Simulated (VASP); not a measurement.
# CdRu2 (Fd-3m) in VASP: further runs

CdRu2 is run at these levels: PBEsol; tasks: single point, relaxation of cell and atoms.

Everything below comes from runs of VASP 6.6.1. Logs are shortened: lines on timing, memory, paths and dates and some standing lists are left out, and cuts for length are marked.

## (1) The cell of the first run

Symmetry: Fd-3m, No. 227, cubic system. Conventional cell: a = 7.247 Å, b = 7.247 Å, c = 7.247 Å, α = 90.00°, β = 90.00°, γ = 90.00°. Cd (site symmetry -43m) has 12 Ru at 3.00 Å and 4 Cd at 3.14 Å within 4.0 Å. Within 3.4 Å of Ru (site symmetry -3m) lie 6 Ru at 2.56 Å and 6 Cd at 3.00 Å.

## (2) Single point, PBEsol

Contents of INCAR:

```
  ALGO = Normal
  EDIFF = 1E-7
  ENCUT = 520
  GGA = PS
  ISIF = 2
  ISMEAR = -1
  LASPH = T
  LCHARG = F
  LREAL = F
  LWAVE = F
  NBANDS = 49
  NELM = 80
  PREC = Accurate
  SIGMA = 0.05
```

Contents of KPOINTS:

```
k-points
0
Gamma
  7 7 7
```

Contents of POSCAR:

```
CdRu2
1.0
    0.0000000000      3.6233049935      3.6233049935
    3.6233049935      0.0000000000      3.6233049935
    3.6233049935      3.6233049935      0.0000000000
Cd Ru
2 4
Direct
    0.0000000000      0.0000000000      0.0000000000
    0.2500000000      0.2500000000      0.2500000000
    0.1250000000      0.6250000000      0.6250000000
    0.6250000000      0.6250000000      0.6250000000
    0.6250000000      0.1250000000      0.6250000000
    0.6250000000      0.6250000000      0.1250000000
```

Potentials or basis: VASP PAW PBE potentials, release 64 (Cd, Ru_pv).

Command:

```console
$ cat potpaw_PBE.64/Cd/POTCAR potpaw_PBE.64/Ru_pv/POTCAR > POTCAR
$ mpirun -np 1 vasp_std > vasp.out
```

OUTCAR:

```text
EDIFF = 1E-7
   ENCUT = 520
   GGA = PS
   ISIF = 2
   ISMEAR = -1
   LASPH = T
   LREAL = F
   NELM = 80
   PREC = Accurate

 ion  position               nearest neighbor table
   1  0.000  0.000  0.000-   4 3.00   5 3.00   6 3.00   3 3.00   4 3.00   6 3.00   3 3.00   4 3.00
                             5 3.00   3 3.00   5 3.00   6 3.00   2 3.14   2 3.14   2 3.14   2 3.14
   2  0.250  0.250  0.250-   3 3.00   5 3.00   6 3.00   3 3.00   4 3.00   5 3.00   3 3.00   4 3.00
                             6 3.00   4 3.00   5 3.00   6 3.00   1 3.14   1 3.14   1 3.14   1 3.14
   3  0.125  0.625  0.625-   4 2.56   6 2.56   5 2.56   4 2.56   5 2.56   6 2.56   2 3.00   1 3.00
                             1 3.00   2 3.00   2 3.00   1 3.00
   4  0.625  0.625  0.625-   3 2.56   5 2.56   6 2.56   6 2.56   5 2.56   3 2.56   1 3.00   2 3.00
                             1 3.00   2 3.00   1 3.00   2 3.00
   5  0.625  0.125  0.625-   4 2.56   6 2.56   3 2.56   4 2.56   6 2.56   3 2.56   2 3.00   1 3.00
                             2 3.00   2 3.00   1 3.00   1 3.00
   6  0.625  0.625  0.125-   4 2.56   3 2.56   4 2.56   5 2.56   5 2.56   3 2.56   1 3.00   2 3.00
                             1 3.00   2 3.00   1 3.00   2 3.00

  LATTYP: Found a face centered cubic cell.
 ALAT       =     7.2466099870

  Lattice vectors:

 A1 = (   0.0000000000,   3.6233049935,   3.6233049935)
 A2 = (   3.6233049935,   0.0000000000,   3.6233049935)
 A3 = (   3.6233049935,   3.6233049935,   0.0000000000)

Analysis of symmetry for initial positions (statically):
=====================================================================
 Subroutine PRICEL returns:
 Original cell was already a primitive cell.

 Routine SETGRP: Setting up the symmetry group for a
 face centered cubic supercell.

 Subroutine GETGRP returns: Found 48 space group operations
 (whereof 24 operations were pure point group operations)
 out of a pool of 48 trial point group operations.

The static configuration has the point symmetry T_d .
 The point group associated with its full space group is O_h .

Analysis of symmetry for dynamics (positions and initial velocities):
=====================================================================
 Subroutine PRICEL returns:
 Original cell was already a primitive cell.

 Routine SETGRP: Setting up the symmetry group for a
 face centered cubic supercell.

 Subroutine GETGRP returns: Found 48 space group operations
 (whereof 24 operations were pure point group operations)
 out of a pool of 48 trial point group operations.

The dynamic configuration has the point symmetry T_d .
 The point group associated with its full space group is O_h .

 Subroutine INISYM returns: Found 48 space group operations
 (whereof 24 operations are pure point group operations),
 and found     1 'primitive' translations

----------------------------------------------------------------------------------------

                                     Primitive cell

  volume of cell :      95.1360

  direct lattice vectors                    reciprocal lattice vectors
     0.000000000  3.623304994  3.623304994    -0.137995560  0.137995560  0.137995560
     3.623304994  0.000000000  3.623304994     0.137995560 -0.137995560  0.137995560
     3.623304994  3.623304994  0.000000000     0.137995560  0.137995560 -0.137995560

  length of vectors
     5.124127062  5.124127062  5.124127062     0.239015320  0.239015320  0.239015320

  position of ions in fractional coordinates (direct lattice)
     0.000000000  0.000000000  0.000000000
     0.250000000  0.250000000  0.250000000
     0.125000000  0.625000000  0.625000000
     0.625000000  0.625000000  0.625000000
     0.625000000  0.125000000  0.625000000
     0.625000000  0.625000000  0.125000000

  ion indices of the primitive-cell ions
   primitive index   ion index
                 1           1
                 2           2
                 3           3
                 4           4
                 5           5
                 6           6

----------------------------------------------------------------------------------------

 KPOINTS: k-points

Automatic generation of k-mesh.
 Grid dimensions read from file:
 generate k-points for:    7    7    7

 Generating k-lattice:

  Cartesian coordinates                     Fractional coordinates (reciprocal lattice)
    -0.019713651  0.019713651  0.019713651     0.142857143  0.000000000  0.000000000
     0.019713651 -0.019713651  0.019713651     0.000000000  0.142857143  0.000000000
     0.019713651  0.019713651 -0.019713651     0.000000000  0.000000000  0.142857143

  Length of vectors
     0.034145046  0.034145046  0.034145046

  Shift w.r.t. Gamma in fractional coordinates (k-lattice)
     0.000000000  0.000000000  0.000000000

 Subroutine IBZKPT returns following result:
 ===========================================

 Found     20 irreducible k-points:

 Following reciprocal coordinates:
            Coordinates               Weight
  0.000000  0.000000  0.000000      1.000000
  0.142857  0.000000  0.000000      8.000000
  0.285714  0.000000  0.000000      8.000000
  0.428571  0.000000  0.000000      8.000000
  0.142857  0.142857  0.000000      6.000000
  0.285714  0.142857  0.000000     24.000000
[... 12 lines left out ...]
 -0.428571  0.428571  0.142857     24.000000
 -0.285714  0.428571  0.142857     24.000000
   k-points           NKPTS =     20   k-points in BZ     NKDIM =     20   number of bands    NBANDS=     49
   number of dos      NEDOS =    301   number of ions     NIONS =      6
   total plane-waves  NPLWV =  64000
   dimension x,y,z NGX =    40 NGY =   40 NGZ =   40
   dimension x,y,z NGXF=    80 NGYF=   80 NGZF=   80
   ions per type =               2   4
   NGX,Y,Z   is equivalent  to a cutoff of  12.98, 12.98, 12.98 a.u.
   NGXF,Y,Z  is equivalent  to a cutoff of  25.96, 25.96, 25.96 a.u.
 SYSTEM =  unknown system
   PREC   = accura    normal or accurate (medium, high low for compatibility)
   ISTART =      0    job   : 0-new  1-cont  2-samecut
   ICHARG =      2    charge: 1-file 2-atom 10-const
   ISPIN  =      1    spin polarized calculation?
   LNONCOLLINEAR =      F non collinear calculations
   LSORBIT =      F    spin-orbit coupling
   LASPH  =      T    aspherical Exc in radial PAW
   ENCUT  =  520.0 eV  38.22 Ry    6.18 a.u.   9.53  9.53  9.53*2*pi/ulx,y,z
   NELM   =     80;   NELMIN=  2; NELMDL= -5     # of ELM steps
   EDIFF  = 0.1E-06   stopping-criterion for ELM
   LREAL  =      F    real-space projection
   EDIFFG = 0.1E-05   stopping-criterion for IOM
   NSW    =      0    number of steps for IOM
   IBRION =     -1    ionic relax: 0-MD 1-quasi-New 2-CG
   NFREE  =      0    steps in history (QN), initial steepest desc. (CG)
   ISIF   =      2    stress and relaxation
   ISYM   =      2    0-nonsym 1-usesym 2-fastsym
   POTIM  = 0.5000    time-step for ionic-motion
   TEBEG  =    0.0;   TEEND  =   0.0 temperature during run
   PSTRESS=    0.0 pullay stress
   NELECT =      80.0000    total number of electrons
   NUPDOWN=      -1.0000    fix difference up-down
   EMIN   =  10.00;   EMAX   =-10.00  energy-range for DOS
   EFERMI =   0.00;   METHOD = LEGACY
   ISMEAR =    -1;   SIGMA  =   0.05  broadening in eV -4-tet -1-fermi 0-gaus
   EFERMI_NEDOS =   21; number of points for ismear=-14 and -15
   IALGO  =     38    algorithm
   IMIX   =      4    mixing-type and parameters
     AMIX     =   0.40;   BMIX     =  1.00
     AMIX_MAG =   1.60;   BMIX_MAG =  1.00
  volume/ion in A,a.u.               =      15.86       107.00
  Fermi-wavevector in a.u.,A,eV,Ry     =   1.545219  2.920040 32.486639  2.387701
  Thomas-Fermi vector in A             =   2.650628
   LORBIT       =      0    0 simple, 1 ext, 2 COOP (PROOUT), +10 PAW based schemes
   GGA     = PS    functional components
   LHFCALC =     F    Hartree Fock is set to
   AEXX    =    0.0000 exact exchange contribution
   IVDW    =     0    specifies the selected vdW correction
   LEPSILON=     F    determine dielectric tensor
   LRPA    =     F    only Hartree local field effects (RPA)
 non-spin polarized calculation
  energy-cutoff  :      520.00
  volume of cell :       95.14
 maximum number of plane-waves:      2637
 NGX is ok and might be reduce to    40
   NGX = 19   NGY = 19   NGZ = 19

 number of electron      80.0000017 magnetization

 Free energy of the ion-electron system (eV)
  ---------------------------------------------------
  ext. energy  EPLUGINS =         0.00000000
  ---------------------------------------------------
  free energy    TOTEN  =       -39.89814682 eV

  energy without entropy =      -39.80152981  energy(sigma->0) =      -39.84983832

 E-fermi :   8.3081     XC(G=0): -13.1204

 val. band max:        8.3022267922   @ k =  -0.2857   0.4286   0.1429
 cond. band min:       8.3163948427   @ k =  -0.4286   0.4286   0.1429
 fundamental gap:      0.0141680505
 Fermi energy:         8.3081092022

 k-point     1 :       0.0000    0.0000    0.0000
  band No.  band energies     occupation
      1     -35.4975      2.00000
      2     -34.6885      2.00000
      3     -34.6885      2.00000
      4     -34.6885      2.00000
      5     -34.3926      2.00000
      6     -34.3926      2.00000
[... 41 lines left out ...]
     48      12.9182      0.00000
     49      14.0692      0.00000

 k-point     2 :       0.1429    0.0000    0.0000
  band No.  band energies     occupation
      1     -35.4562      2.00000
      2     -34.6830      2.00000
      3     -34.6703      2.00000
      4     -34.6703      2.00000
      5     -34.3828      2.00000
      6     -34.3828      2.00000
[... 41 lines left out ...]
     48      12.6757      0.00000
     49      13.5633      0.00000

 k-point     3 :       0.2857    0.0000    0.0000
  band No.  band energies     occupation
      1     -35.3534      2.00000
      2     -34.6623      2.00000
      3     -34.6289      2.00000
      4     -34.6289      2.00000
      5     -34.3463      2.00000
      6     -34.3463      2.00000
[... 873 lines left out ...]
     48      12.4508      0.00000
     49      14.9332      0.00000

 k-point    20 :      -0.2857    0.4286    0.1429
  band No.  band energies     occupation
      1     -35.0330      2.00000
      2     -34.8766      2.00000
      3     -34.4793      2.00000
      4     -34.4698      2.00000
      5     -34.3562      2.00000
      6     -34.2972      2.00000
[... 41 lines left out ...]
     48      13.8193      0.00000
     49      14.6103      0.00000

------------------------ aborting loop because EDIFF is reached ----------------------------------------

  FORCE on cell =-STRESS in cart. coord.  units (eV):
  Direction    XX          YY          ZZ          XY          YZ          ZX
  --------------------------------------------------------------------------------------
  -------------------------------------------------------------------------------------
  Total        0.2866433      0.2866433      0.2866433     -0.0000000     -0.0000000      0.0000000
  in kB        4.8273380      4.8273380      4.8273380     -0.0000000     -0.0000000      0.0000000
  external PRESSURE =       4.8273380 kB  Pullay stress =       0.0000000 kB

 VOLUME and BASIS-vectors are now :
 -----------------------------------------------------------------------------
  energy-cutoff  :      520.00
  volume of cell :       95.14
      direct lattice vectors                 reciprocal lattice vectors
     0.000000000  3.623304994  3.623304994    -0.137995560  0.137995560  0.137995560
     3.623304994  0.000000000  3.623304994     0.137995560 -0.137995560  0.137995560
     3.623304994  3.623304994  0.000000000     0.137995560  0.137995560 -0.137995560

 POSITION                                       TOTAL-FORCE (eV/Angst)
 -----------------------------------------------------------------------------------
      0.00000      0.00000      0.00000         0.000000      0.000000      0.000000
      1.81165      1.81165      1.81165        -0.000000     -0.000000     -0.000000
      4.52913      2.71748      2.71748         0.000000      0.000000     -0.000000
      4.52913      4.52913      4.52913         0.000000      0.000000     -0.000000
      2.71748      4.52913      2.71748         0.000000      0.000000     -0.000000
      2.71748      2.71748      4.52913         0.000000      0.000000     -0.000000
 -----------------------------------------------------------------------------------
    total drift:                                0.000000      0.000000      0.000000

  FREE ENERGIE OF THE ION-ELECTRON SYSTEM (eV)
  ---------------------------------------------------
  free  energy   TOTEN  =       -39.8981468225 eV

  energy  without entropy=      -39.8015298136  energy(sigma->0) =      -39.84983832
```

Run time: 47 s. Hardware: 1 thread of AMD EPYC 9R45 (Zen 5), shared host; peak memory 0.24 GiB.

Results:

- Free energy: -39.8981 eV
- Pressure: 0.5 GPa
- Band gap on the k mesh: zero (bands 40 and 41 overlap by 0.48 eV)

Caveat: the PAW data sets were made with another functional, which shifts forces and pressure a little.

## (3) Relaxation of cell and atoms, PBEsol

This run uses another cell than the first one, of 13.81 Å³/atom.

Contents of INCAR:

```
SYSTEM = CdRu2
PREC = Accurate ; ENCUT = 600
EDIFF = 1E-7 ; ISMEAR = -1
SIGMA = 0.05 ; LREAL = .False.
LASPH = .True. ; NELM = 100
ALGO = Normal ; ISIF = 3
LWAVE = .False. ; LCHARG = .False.
GGA = PS ; IBRION = 2
NSW = 90 ; EDIFFG = -0.015
```

Contents of KPOINTS:

```
Automatic mesh
0
Gamma
  7 7 7
  0 0 0
```

Changes to POSCAR since step 2:

```diff
@@ -2,5 +2,5 @@
 1.0
-    0.0000000000      3.6233049935      3.6233049935
-    3.6233049935      0.0000000000      3.6233049935
-    3.6233049935      3.6233049935      0.0000000000
+    0.0000000000      3.4605000000      3.4605000000
+    3.4605000000      0.0000000000      3.4605000000
+    3.4605000000      3.4605000000      0.0000000000
 Cd Ru
```

Potentials or basis: VASP PAW PBE potentials, release 64 (Cd, Ru_pv).

Command:

```console
$ cat potpaw_PBE.64/Cd/POTCAR potpaw_PBE.64/Ru_pv/POTCAR > POTCAR
$ mpirun -np 1 vasp_std > vasp.out
```

Wall time 3.5 min (1 thread of AMD EPYC 9R45 (Zen 5), shared host); peak memory 0.26 GiB.

The run converged. Its results:

```
Free energy                           : -39.8866 eV
Relaxed volume                        : 15.89 Å³/atom
Relaxed cell                          : a = 5.128 Å, b = 5.128 Å, c = 5.128 Å, α = 60.00°, β = 60.00°, γ = 60.00°
Space group after relaxing (to 0.1 Å) : Fd-3m (No. 227)
Pressure after relaxing               : 0.0 GPa
Band gap on the k mesh                : zero (bands 40 and 41 overlap by 0.48 eV)
```

Final structure:
```cif
data_structure
_symmetry_space_group_name_H-M 'P 1'
_symmetry_Int_Tables_number 1
_cell_length_a 5.1278
_cell_length_b 5.1278
_cell_length_c 5.1278
_cell_angle_alpha 60.000
_cell_angle_beta 60.000
_cell_angle_gamma 60.000
_cell_volume 95.34
loop_
_atom_site_label
_atom_site_type_symbol
_atom_site_fract_x
_atom_site_fract_y
_atom_site_fract_z
_atom_site_occupancy
Cd1 Cd 0.00000 0.00000 0.00000 1
Cd2 Cd 0.25000 0.25000 0.25000 1
Ru1 Ru 0.12500 0.62500 0.62500 1
Ru2 Ru 0.62500 0.62500 0.62500 1
Ru3 Ru 0.62500 0.12500 0.62500 1
Ru4 Ru 0.62500 0.62500 0.12500 1
```

Levels at points of the mesh, in eV from the Fermi level:
| k point | band 37 | band 38 | band 39 | band 40 | band 41 | band 42 | band 43 | band 44 |
| --- | --- | --- | --- | --- | --- | --- | --- | --- |
| (0.00, 0.00, 0.00) | 0.16 | 0.16 | 0.38 | 0.38 | 0.98 | 1.77 | 1.77 | 1.77 |

Caveat: the volume moved by over 15 % at a fixed basis, so the end points are rough; the PAW data sets were made with another functional, which shifts forces and pressure a little.
